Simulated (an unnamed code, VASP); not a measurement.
# Cross-check of GaSi2As (GaAs/Si(110) interface) between VASP and the unnamed code, part 2 of 2

Aim: how closely do two programs agree when they are given the same cell, functional and k mesh? Of the first pair: The structure shown is the start of the unnamed-code relaxation below; VASP solves that cell, so the two are compared at the walk's first step.

VASP 6.6.1 and the unnamed code.

So far. Step 3 (VASP: single point, PBEsol, start cell, pair 1): The run ends at a pressure of 2.32 GPa, with forces up to 0.44 eV/Å.

## Step 6: VASP: single point, PBEsol, cell relaxed in part, pair 2

Level of this step: PBEsol; plane waves and PAW (Ga_d, As, Si) (VASP).

The same cell, functional, mesh and smearing now go to VASP, with its own data sets.

Contents of INCAR:

```
SYSTEM = GaSi2As
PREC = Accurate
ENCUT = 500
EDIFF = 1E-06
NELM = 120
ISMEAR = -1
SIGMA = 0.01
LREAL = Auto
ALGO = Normal
GGA = PS
NBANDS = 128
LORBIT = 11
LWAVE = .FALSE.
LCHARG = .FALSE.
ISIF = 2
LASPH = .TRUE.
GGA_COMPAT = .FALSE.
EFERMI = MIDGAP
KPAR = 4
```

Contents of POSCAR:

```
GaSi2As
1.0
    3.8402969286      0.0000000000      0.0000000000
    0.0000000000      5.4310000000      0.0000000000
    0.0000000000      0.0000000000     31.7986437349
Ga As Si
8 8 16
Direct
    0.0000000000      0.0050287978      0.9979077581
    0.5000000000      0.4865956333      0.0642782693
    0.0000000000      0.9882119615      0.1294037292
    0.5000000000      0.4877916772      0.1934800525
    0.0000000000      0.9877916772      0.2586606887
    0.5000000000      0.4882119615      0.3227370120
    0.0000000000      0.9865956333      0.3878624719
    0.5000000000      0.5050287978      0.4542329831
    0.5000000000      0.7361155452      0.0001854723
    0.0000000000      0.2245289322      0.0646271799
    0.5000000000      0.7265316804      0.1288499634
    0.0000000000      0.2262881147      0.1940034873
    0.5000000000      0.7262881147      0.2581372539
    0.0000000000      0.2265316804      0.3232907778
    0.5000000000      0.7245289322      0.3875135613
    0.0000000000      0.2361155452      0.4519552689
    0.0000000000      0.0076622103      0.5155587267
    0.5000000000      0.7623026000      0.5150250206
    0.5000000000      0.5165631794      0.5755930903
    0.0000000000      0.2679406809      0.5747055191
    0.0000000000      0.0159289646      0.6350564226
    0.5000000000      0.7661991027      0.6358504984
    0.5000000000      0.5161662819      0.6961963687
    0.0000000000      0.2661446379      0.6955198485
    0.0000000000      0.0161662819      0.7559443725
    0.5000000000      0.7661446379      0.7566208927
    0.5000000000      0.5159289646      0.8170843186
    0.0000000000      0.2661991027      0.8162902428
    0.0000000000      0.0165631794      0.8765476509
    0.5000000000      0.7679406809      0.8774352221
    0.5000000000      0.5076622103      0.9365820145
    0.0000000000      0.2623026000      0.9371157206
```

Contents of KPOINTS:

```
Automatic mesh
0
Gamma
8 6 1
0 0 0
```

The projector-augmented-wave data sets are Ga_d, As and Si (PBE family, release 64).

Launch:

```console
mpirun -np 4 vasp_std
```

Log:

```text
[banner, memory and clock lines left out]
running    4 mpi-ranks, on    1 nodes
[...]
[... a notice as in an earlier step ...]

 LDA part: xc-table for (Slater+PW92), standard interpolation
 POSCAR, INCAR and KPOINTS ok, starting setup
[...]
entering main loop
       N       E                     dE             d eps       ncg     rms          rms(c)
DAV:   1     0.205278350625E+04    0.20528E+04   -0.77991E+04  5320   0.186E+03
DAV:   2     0.262845536981E+03   -0.17899E+04   -0.17257E+04  5616   0.533E+02
DAV:   3    -0.127079484941E+03   -0.38993E+03   -0.35951E+03  6440   0.185E+02
DAV:   4    -0.164932067366E+03   -0.37853E+02   -0.37029E+02  6344   0.551E+01
[...]
DAV:  15    -0.163817890426E+03    0.16505E-05   -0.72363E-05  7480   0.846E-02    0.113E-02
DAV:  16    -0.163817895108E+03   -0.46818E-05   -0.49081E-05  6016   0.325E-02    0.420E-03
DAV:  17    -0.163817895012E+03    0.95890E-07   -0.54835E-06  4360   0.238E-02
   1 F= -.16381790E+03 E0= -.16381790E+03  d E =-.131651E-07
```

Hardware: 4 MPI ranks of Intel Xeon Platinum 8488C (Sapphire Rapids), shared host.

Parts of OUTCAR (step 6):

```text
  Total       17.1617603     12.8439213      0.7397429      0.0000000      0.0000000      0.0000000
  in kB       41.4590369     31.0280879      1.7870560      0.0000000      0.0000000      0.0000000
  external PRESSURE =      24.7580603 kB  Pullay stress =       0.0000000 kB

 POSITION                                       TOTAL-FORCE (eV/Angst)
 -----------------------------------------------------------------------------------
      0.00000      0.02731     31.73211         0.000000      0.007746     -0.012403
      1.92015      2.64270      2.04396         0.000000      0.002910     -0.002402
      0.00000      5.36698      4.11486         0.000000      0.002112     -0.000036
      1.92015      2.64920      6.15240         0.000000      0.001573     -0.001207
      0.00000      5.36470      8.22506         0.000000      0.001573      0.001207
      1.92015      2.65148     10.26260         0.000000      0.002112      0.000036
      0.00000      5.35820     12.33350         0.000000      0.002910      0.002402
      1.92015      2.74281     14.44399         0.000000      0.007746      0.012403
      1.92015      3.99784      0.00590         0.000000      0.009871      0.017359
      0.00000      1.21942      2.05506         0.000000     -0.001219      0.002702
      1.92015      3.94579      4.09725         0.000000     -0.000054      0.001589
      0.00000      1.22897      6.16905         0.000000      0.001105     -0.000107
      1.92015      3.94447      8.20841         0.000000      0.001105      0.000107
      0.00000      1.23029     10.28021         0.000000     -0.000054     -0.001589
[...]
-----------------------------------------------------------------------------------
    total drift:                                0.000000     -0.007118     -0.000097

  FREE ENERGIE OF THE ION-ELECTRON SYSTEM (eV)
  ---------------------------------------------------
  free  energy   TOTEN  =      -163.8178950119 eV

  energy  without entropy=     -163.8178949988  energy(sigma->0) =     -163.81789501

[... 1 part as in an earlier step ...]

[... 2 further parts left out ...]
[key lines of the parts left out:]
E-fermi :   5.4143
```

The run ends at a pressure of 2.48 GPa, with forces up to 0.028 eV/Å.

## Step 7: Side by side

What differs besides the data sets and the points named for the pairs above, as far as they apply: the data sets hold 288 valence electrons in the unnamed code (on its default PAW (the set named soft_2) files) and 208 in VASP; the cutoff is 420 eV in the unnamed code and 500 eV in VASP (PREC = Accurate, projectors in real space). Total energies have different zeros and are not compared.

The two programs side by side:

| quantity | unnamed code | VASP | difference |
| --- | --- | --- | --- |
| pressure (GPa) | 2.31 | 2.48 | -0.17 |
| gap on the k mesh (eV) | 0.291 | 0.282 | +0.008 |

The largest component of a force difference here is 24 meV/Å. A gap on the mesh is an upper bound, since the band edges may lie between its points.

## Step 8: Outcome

```json
{"r.m.s. force difference (single point, PBEsol, start cell, pair 1)": "5.6 meV/Å", "difference in gap on the k mesh (single point, PBEsol, cell relaxed in part, pair 2)": "0.0084 eV"}
```

The r.m.s. force difference is 5.6 meV/Å (single point, PBEsol, start cell, pair 1), within the 12 meV/Å picked in this series as the mark of a large difference. The data sets hold unlike numbers of valence electrons (288 in the unnamed code and 208 in VASP), so part of the differences may come from the potentials. Such differences can come from data sets, numerical settings and the points named under the comparisons, not from the functional's error against experiment.

[Lines on the potential files, build, host, timing and source positions are cut from VASP's logs without a mark.]

[Logs are printed without paths, hosts, clocks, repeated set-up lines and the standing remarks that a program may print on its own settings, such as how far it seeks lower states.]

[Hosts, paths, dates, database ids (printed as entryN), source tags and the programs' standing remarks are cut or masked in the printed files.]

[VASP runs that did not converge can be left out without a line of their own.]
